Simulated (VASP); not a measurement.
Data:

```cif
data_Sn8
_chemical_formula_sum 'Sn8'
_space_group_name_H-M_alt 'Fd-3m :1'
_space_group_IT_number 227
_space_group_name_Hall 'F 4d 2 3 -1d'
_cell_length_a 6.56466
_cell_length_b 6.56466
_cell_length_c 6.56466
_cell_angle_alpha 90.000
_cell_angle_beta 90.000
_cell_angle_gamma 90.000
loop_
_atom_site_label
_atom_site_type_symbol
_atom_site_symmetry_multiplicity
_atom_site_Wyckoff_symbol
_atom_site_fract_x
_atom_site_fract_y
_atom_site_fract_z
_atom_site_occupancy
Sn1 Sn 8 b 0.50000 0.50000 0.50000 1
```
(The calculation used a cell of 2 atoms; values per cell refer to that cell.)

The numbers are results of r2SCAN meta-GGA, VASP's PBE PAW potentials (set 64) (plane waves; VASP 6.6.1), not measurements. Run with 480 eV cut-off, 10×10×10 Γ-centred mesh, first-order Methfessel-Paxton smearing of 0.10 eV, potentials Sn_d.

Each relaxation starts from this cell; other phases were not tried.

**Question.** The cell is relaxed at 2 GPa. What happens?

**Answer.** The volume per atom goes from 35.36 to 33.93 Å³ (-4.1 %), and the cell becomes a = 6.4745 Å, b = 6.4745 Å, c = 6.4745 Å, α = 90.00°, β = 90.00°, γ = 90.00°, space group Fd-3m.

**Question.** The cell is relaxed at 5 GPa. What happens?

**Answer.** The volume per atom goes from 35.36 to 32.26 Å³ (-8.8 %), and the cell becomes a = 6.367 Å, b = 6.367 Å, c = 6.367 Å, α = 90.00°, β = 90.00°, γ = 90.00°, space group Fd-3m.

Failed runs are left out, and for metals the shear rows, which the mesh's noise covers.

The compound is Sn in the diamond structure, grey tin, stable below 13 °C.
